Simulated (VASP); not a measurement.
VASP input:

POSCAR:
```
Na2O
1
    0.0000000000     2.7682546430     2.7682546430
    2.7682546430     0.0000000000     2.7682546430
    2.7682546430     2.7682546430     0.0000000000
Na O
2 1
Direct
  0.2500000000   0.2500000000   0.2500000000
  0.7500000000   0.7500000000   0.7500000000
  0.0000000000   0.0000000000   0.0000000000
```

**INCAR**
```
ALGO  =  Normal
EDIFF  =  1E-7
ENCUT  =  520
GGA  =  PS
ISIF  =  2
ISMEAR  =  -5
LASPH  =  .TRUE.
LCHARG  =  .TRUE.
LEFG  =  .TRUE.
LORBIT  =  11
LREAL  =  .FALSE.
LWAVE  =  .FALSE.
NEDOS  =  601
NELM  =  100
PREC  =  Accurate
SYSTEM  =  Na2O
```

**KPOINTS**
```
Regular mesh
0
G
8 8 8
0 0 0
```

POTCAR, in this order: Na_pv O (PBE.64 set). Program: vasp_std.

### Question
Write an equivalent input for Quantum ESPRESSO's pw.x.

### Answer
One equivalent input (not run):
```
&CONTROL
  calculation = 'scf'
  pseudo_dir = './pseudo'
  outdir = './out'
  tprnfor = .true.
  tstress = .true.
/
&SYSTEM
  ibrav = 0
  nat = 3
  ntyp = 2
  ecutwfc = 88
  occupations = 'tetrahedra'
  input_dft = 'pbesol'
/
&ELECTRONS
  conv_thr = 7.3e-09
  electron_maxstep = 100
/
ATOMIC_SPECIES
  Na 22.990 Na.upf
  O 15.999 O.upf
CELL_PARAMETERS angstrom
     0.0000000    2.7682546    2.7682546
     2.7682546    0.0000000    2.7682546
     2.7682546    2.7682546    0.0000000
ATOMIC_POSITIONS crystal
  Na   0.2500000  0.2500000  0.2500000
  Na   0.7500000  0.7500000  0.7500000
  O    0.0000000  0.0000000  0.0000000
K_POINTS automatic
  8 8 8 0 0 0
```
The two are equivalent in intent, not identical: the potentials are each code's own (VASP's PAW set, PseudoDojo norm-conserving files in pw.x), so ENCUT and ecutwfc are chosen apart and not converted; conv_thr bounds pw.x's estimated SCF error, while EDIFF bounds the energy change between steps; the field gradients of LEFG aren't asked of the other code.

The compound is Na2O in the antifluorite structure. It was relaxed first.
